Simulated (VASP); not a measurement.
Computed with r2SCAN meta-GGA, VASP's PBE PAW potentials (set 64) (plane waves; VASP).

The input files of a VASP run:

### KPOINTS
```
Automatic
0
G
6 6 6
```

**INCAR**
```
SYSTEM = PrS2
PREC = Accurate
ENCUT = 400
EDIFF = 1E-6
NELM = 100
ALGO = Normal
LREAL = .FALSE.
LASPH = .TRUE.
ISMEAR = 1
SIGMA = 0.1
METAGGA = R2SCAN
LMIXTAU = .TRUE.
LMAXMIX = 6
LWAVE = .FALSE.
LCHARG = .FALSE.
IBRION = 2
ISIF = 3
NSW = 60
EDIFFG = -0.02
```

**POSCAR**
```
PrS2
1
    0.0000000000     3.8933634894     3.8933634894
    3.8933634894    -0.0000000000     3.8933634894
    3.8933634894     3.8933634894     0.0000000000
S Pr
4 2
Direct
  0.6250000000   0.6250000000   0.6250000000
  0.1250000000   0.6250000000   0.6250000000
  0.6250000000   0.6250000000   0.1250000000
  0.6250000000   0.1250000000   0.6250000000
  0.0000000000   0.0000000000   0.0000000000
  0.2500000000   0.2500000000   0.2500000000
```

POTCAR, in this order: S Pr_3 (PBE.64 set). Program: vasp_std.

Output

### OUTCAR
```
 ion  position               nearest neighbor table
   1  0.625  0.625  0.625-   2 2.75   3 2.75   4 2.75   3 2.75   4 2.75   2 2.75   6 3.23   5 3.23
                             6 3.23   5 3.23   6 3.23   5 3.23
   2  0.125  0.625  0.625-   1 2.75   3 2.75   4 2.75   1 2.75   3 2.75   4 2.75   5 3.23   6 3.23
                             5 3.23   5 3.23   6 3.23   6 3.23
   3  0.625  0.625  0.125-   1 2.75   1 2.75   2 2.75   4 2.75   4 2.75   2 2.75   6 3.23   5 3.23
                             6 3.23   5 3.23   6 3.23   5 3.23
   4  0.625  0.125  0.625-   1 2.75   3 2.75   1 2.75   2 2.75   3 2.75   2 2.75   5 3.23   6 3.23
                             5 3.23   6 3.23   6 3.23   5 3.23
   5  0.000  0.000  0.000-   1 3.23   3 3.23   4 3.23   1 3.23   2 3.23   3 3.23   1 3.23   2 3.23
                             4 3.23   2 3.23   3 3.23   4 3.23   6 3.37   6 3.37   6 3.37   6 3.37
   6  0.250  0.250  0.250-   2 3.23   3 3.23   4 3.23   1 3.23   2 3.23   4 3.23   1 3.23   2 3.23
                             3 3.23   1 3.23   3 3.23   4 3.23   5 3.37   5 3.37   5 3.37   5 3.37
  LATTYP: Found a face centered cubic cell.
 ALAT       =     7.7867269788
 Subroutine PRICEL returns:
 Original cell was already a primitive cell.
 Subroutine GETGRP returns: Found 48 space group operations
The static configuration has the point symmetry T_d .
 The point group associated with its full space group is O_h .
The dynamic configuration has the point symmetry T_d .
 Subroutine INISYM returns: Found 48 space group operations
 Subroutine IBZKPT returns following result:
 Found     16 irreducible k-points:

 Following reciprocal coordinates:
            Coordinates               Weight
  0.000000  0.000000  0.000000      1.000000
  0.166667  0.000000  0.000000      8.000000
  0.333333  0.000000  0.000000      8.000000
  0.500000  0.000000  0.000000      4.000000
  0.166667  0.166667  0.000000      6.000000
  0.333333  0.166667  0.000000     24.000000
  0.500000  0.166667  0.000000     24.000000
 -0.333333  0.166667  0.000000     24.000000
 -0.166667  0.166667  0.000000     12.000000
  0.333333  0.333333  0.000000      6.000000
  0.500000  0.333333  0.000000     24.000000
 -0.333333  0.333333  0.000000     12.000000
  0.500000  0.500000  0.000000      3.000000
...
```

File OSZICAR:
```
       N       E                     dE             d eps       ncg     rms          rms(c)
DAV:   1     0.215835688313E+03    0.21584E+03   -0.19745E+04   864   0.133E+03
DAV:   2    -0.819546069925E+02   -0.29779E+03   -0.29242E+03  1047   0.308E+02
DAV:   3    -0.104654681996E+03   -0.22700E+02   -0.22140E+02  1402   0.717E+01
DAV:   4    -0.105810014149E+03   -0.11553E+01   -0.11095E+01  1384   0.142E+01
DAV:   5    -0.105863109809E+03   -0.53096E-01   -0.49917E-01  1298   0.217E+00    0.173E+01
DAV:   6    -0.924292862857E+02    0.13434E+02   -0.27833E+00  1402   0.108E+01    0.121E+01
DAV:   7    -0.915073350587E+02    0.92195E+00   -0.33300E+00  1065   0.117E+01    0.612E+00
DAV:   8    -0.920088454663E+02   -0.50151E+00   -0.34512E+00  1108   0.976E+00    0.361E+00
DAV:   9    -0.914759980753E+02    0.53285E+00   -0.26034E-01  1175   0.383E+00    0.223E+00
DAV:  10    -0.917299486749E+02   -0.25395E+00   -0.13744E-01  1127   0.279E+00    0.191E+00
DAV:  11    -0.924222105168E+02   -0.69226E+00   -0.26118E-01  1062   0.335E+00    0.632E-01
DAV:  12    -0.924587343406E+02   -0.36524E-01   -0.13357E-02  1106   0.715E-01    0.716E-01
DAV:  13    -0.926675140894E+02   -0.20878E+00   -0.70268E-02   976   0.180E+00    0.229E-01
DAV:  14    -0.926824401609E+02   -0.14926E-01   -0.58962E-03  1244   0.512E-01    0.129E-01
DAV:  15    -0.927003186900E+02   -0.17879E-01   -0.30326E-02  1006   0.979E-01    0.398E-01
DAV:  16    -0.927008235966E+02   -0.50491E-03   -0.12796E-03  1266   0.185E-01    0.312E-01
DAV:  17    -0.926998345800E+02    0.98902E-03   -0.13100E-04  1125   0.708E-02    0.307E-01
DAV:  18    -0.927038659086E+02   -0.40313E-02   -0.20901E-03  1193   0.168E-01    0.384E-01
DAV:  19    -0.927000714160E+02    0.37945E-02   -0.12121E-02  1093   0.308E-01    0.288E-01
DAV:  20    -0.927006550703E+02   -0.58365E-03   -0.85305E-04  1242   0.148E-01    0.251E-01
DAV:  21    -0.927007717503E+02   -0.11668E-03   -0.79719E-05  1332   0.375E-02    0.225E-01
DAV:  22    -0.927008825824E+02   -0.11083E-03   -0.23822E-05  1048   0.304E-02    0.164E-01
DAV:  23    -0.927008692814E+02    0.13301E-04   -0.36263E-05  1249   0.255E-02    0.954E-02
DAV:  24    -0.927008115714E+02    0.57710E-04   -0.27343E-04  1135   0.479E-02    0.691E-02
DAV:  25    -0.927008210463E+02   -0.94749E-05   -0.24693E-05   988   0.224E-02    0.441E-02
DAV:  26    -0.927008235100E+02   -0.24637E-05   -0.53274E-06   862   0.114E-02    0.115E-02
DAV:  27    -0.927008246092E+02   -0.10992E-05   -0.58620E-07   540   0.529E-03    0.428E-03
DAV:  28    -0.927008250587E+02   -0.44949E-06   -0.86553E-07   525   0.387E-03
   1 F= -.92700825E+02 E0= -.92700188E+02  d E =-.927008E+02
       N       E                     dE             d eps       ncg     rms          rms(c)
DAV:   1    -0.938155393914E+02   -0.11147E+01   -0.41822E+01   892   0.413E+01    0.725E+00
DAV:   2    -0.931308823861E+02    0.68466E+00   -0.41641E+00  1246   0.976E+00    0.331E+00
DAV:   3    -0.928658628958E+02    0.26502E+00   -0.82011E-01  1338   0.452E+00    0.219E+00
DAV:   4    -0.927693816339E+02    0.96481E-01   -0.68233E-01  1291   0.410E+00    0.104E+00
DAV:   5    -0.927836448025E+02   -0.14263E-01   -0.42883E-02  1146   0.107E+00    0.602E-01
DAV:   6    -0.927871238548E+02   -0.34791E-02   -0.55522E-03  1389   0.385E-01    0.543E-01
DAV:   7    -0.927945795734E+02   -0.74557E-02   -0.78564E-03  1300   0.493E-01    0.120E-01
DAV:   8    -0.927946582251E+02   -0.78652E-04   -0.11120E-03  1329   0.151E-01    0.103E-01
DAV:   9    -0.927944901391E+02    0.16809E-03   -0.22696E-04   961   0.114E-01    0.653E-02
DAV:  10    -0.927946484475E+02   -0.15831E-03   -0.25073E-04   921   0.117E-01    0.136E-02
DAV:  11    -0.927946882363E+02   -0.39789E-04   -0.22429E-05   954   0.403E-02    0.123E-02
DAV:  12    -0.927946876205E+02    0.61582E-06   -0.55791E-07   664   0.447E-03
   2 F= -.92794688E+02 E0= -.92794185E+02  d E =-.938626E-01
       N       E                     dE             d eps       ncg     rms          rms(c)
DAV:   1    -0.928885012851E+02   -0.93813E-01   -0.30698E+00   892   0.110E+01    0.205E+00
DAV:   2    -0.928315258160E+02    0.56975E-01   -0.27648E-01  1123   0.269E+00    0.834E-01
DAV:   3    -0.928134674355E+02    0.18058E-01   -0.61264E-02  1203   0.120E+00    0.544E-01
DAV:   4    -0.928060550276E+02    0.74124E-02   -0.43425E-02  1310   0.101E+00    0.262E-01
DAV:   5    -0.928071852348E+02   -0.11302E-02   -0.25392E-03  1144   0.249E-01    0.122E-01
DAV:   6    -0.928075298142E+02   -0.34458E-03   -0.71801E-04  1607   0.131E-01    0.138E-01
DAV:   7    -0.928080353555E+02   -0.50554E-03   -0.40905E-04  1411   0.113E-01    0.273E-02
DAV:   8    -0.928080676139E+02   -0.32258E-04   -0.54556E-05  1386   0.406E-02    0.203E-02
DAV:   9    -0.928080408447E+02    0.26769E-04   -0.24284E-05  1007   0.323E-02    0.142E-02
DAV:  10    -0.928080658221E+02   -0.24977E-04   -0.23499E-05   988   0.306E-02    0.427E-03
DAV:  11    -0.928080626443E+02    0.31778E-05   -0.77035E-07   530   0.574E-03    0.405E-03
DAV:  12    -0.928080614303E+02    0.12140E-05   -0.18963E-07   504   0.275E-03    0.197E-03
DAV:  13    -0.928080614905E+02   -0.60206E-07   -0.48343E-08   479   0.128E-03
   3 F= -.92808061E+02 E0= -.92807347E+02  d E =-.107236E+00
```

OUTCAR:
```
------------------------ aborting loop because EDIFF is reached ----------------------------------------
  FORCE on cell =-STRESS in cart. coord.  units (eV):
  Direction    XX          YY          ZZ          XY          YZ          ZX
  --------------------------------------------------------------------------------------
  Total        0.0103654      0.0103654      0.0103654     -0.0000000     -0.0000000     -0.0000000
  in kB        0.1322914      0.1322914      0.1322914     -0.0000000     -0.0000000     -0.0000000
  external PRESSURE =       0.1322914 kB  Pullay stress =       0.0000000 kB
  volume of cell :      125.54
      direct lattice vectors                 reciprocal lattice vectors
     0.000000000  3.974158504  3.974158504    -0.125812798  0.125812798  0.125812798
     3.974158504  0.000000000  3.974158504     0.125812798 -0.125812798  0.125812798
     3.974158504  3.974158504  0.000000000     0.125812798  0.125812798 -0.125812798
 POSITION                                       TOTAL-FORCE (eV/Angst)
 -----------------------------------------------------------------------------------
      4.96770      4.96770      4.96770        -0.000000     -0.000000      0.000000
      4.96770      2.98062      2.98062         0.000000     -0.000000      0.000000
      2.98062      2.98062      4.96770        -0.000000     -0.000000      0.000000
      2.98062      4.96770      2.98062        -0.000000     -0.000000      0.000000
      0.00000      0.00000      0.00000        -0.000000      0.000000      0.000000
      1.98708      1.98708      1.98708         0.000000     -0.000000     -0.000000
 -----------------------------------------------------------------------------------
    total drift:                               -0.000000     -0.000000     -0.000000
  FREE ENERGIE OF THE ION-ELECTRON SYSTEM (eV)
  ---------------------------------------------------
  free  energy   TOTEN  =       -92.8080614905 eV

  energy  without entropy=      -92.8059183559  energy(sigma->0) =      -92.80734711

 reached required accuracy - stopping structural energy minimisation
```
(Selected blocks of OUTCAR.)

**CONTCAR**
```
PrS2
   1.00000000000000
     0.0000000000000000    3.9741585038228977    3.9741585038228977
     3.9741585038228977    0.0000000000000000    3.9741585038228977
     3.9741585038228977    3.9741585038228977    0.0000000000000000
  S               Pr
     4     2
Direct
     0.6250000000000000    0.6250000000000000    0.6250000000000000
     0.1250000000000000    0.6250000000000000    0.6250000000000000
     0.6250000000000000    0.6250000000000000    0.1250000000000000
     0.6250000000000000    0.1250000000000000    0.6250000000000000
     0.0000000000000000    0.0000000000000000    0.0000000000000000
     0.2500000000000000    0.2500000000000000    0.2500000000000000
```

### OUTCAR
```
 val. band max:        6.8413548175   @ k =   0.5000   0.3333   0.0000

 cond. band min:       6.8664110942   @ k =   0.3333   0.3333   0.0000


 Fermi energy:         6.8499590792

 k-point     1 :       0.0000    0.0000    0.0000
  band No.  band energies     occupation
      1     -32.0198      2.00000
      2     -31.8024      2.00000
      3     -13.7389      2.00000
      4     -13.7389      2.00000
      5     -13.7389      2.00000
      6     -13.2149      2.00000
      7     -13.2149      2.00000
      8     -13.2149      2.00000
      9      -9.5253      2.00000
     10      -5.9734      2.00000
     11      -5.9734      2.00000
     12      -5.9734      2.00000
     13      -1.1120      2.00000
     14       0.7467      2.00000
     15       0.7467      2.00000
     16       0.7467      2.00000
     17       1.0977      2.00000
     18       1.0977      2.00000
     19       6.6764      2.03401
     20       6.6764      2.03401
     21       6.6764      2.03401
     22       7.2256     -0.00000
     23       7.3424     -0.00000
     24       7.3424     -0.00000
     25       7.3424     -0.00000
     26       8.2212     -0.00000
     27       8.2212     -0.00000

 k-point     2 :       0.1667    0.0000    0.0000
  band No.  band energies     occupation
      1     -32.0092      2.00000
      2     -31.8132      2.00000
      3     -13.7594      2.00000
      4     -13.7594      2.00000
      5     -13.7552      2.00000
      6     -13.2312      2.00000
      7     -13.1938      2.00000
      8     -13.1938      2.00000
      9      -9.3504      2.00000
     10      -6.3049      2.00000
     11      -6.0028      2.00000
     12      -6.0028      2.00000
     13      -0.7043      2.00000
     14       0.7850      2.00000
     15       0.8730      2.00000
     16       0.8730      2.00000
     17       1.3544      2.00000
     18       1.3544      2.00000
     19       5.7672      2.00000
     20       5.7672      2.00000
     21       6.6953      2.05106
...
```

The 4f electrons are frozen in the core of the lanthanide potential, so 4f levels, which can set the real gap, and their magnetism are missing. Energy and stress use the plane-wave basis of the starting cell.

The structure comes from a measured PrS2 entry (Fd-3m) of the Crystallography Open Database, whose conditions weren't checked. Its atoms sit as in the cubic Laves phase MgCu2, with six S neighbours at 2.75 Å round each S in the starting cell. That is doubtful for a sulfide: the well-known PrS2 is a layered polysulfide with S–S pairs, so this metallic result shouldn't be taken for that compound. This run relaxes it. Symmetry was kept, so distortions that lower it aren't found. The start is the result of an earlier pass.
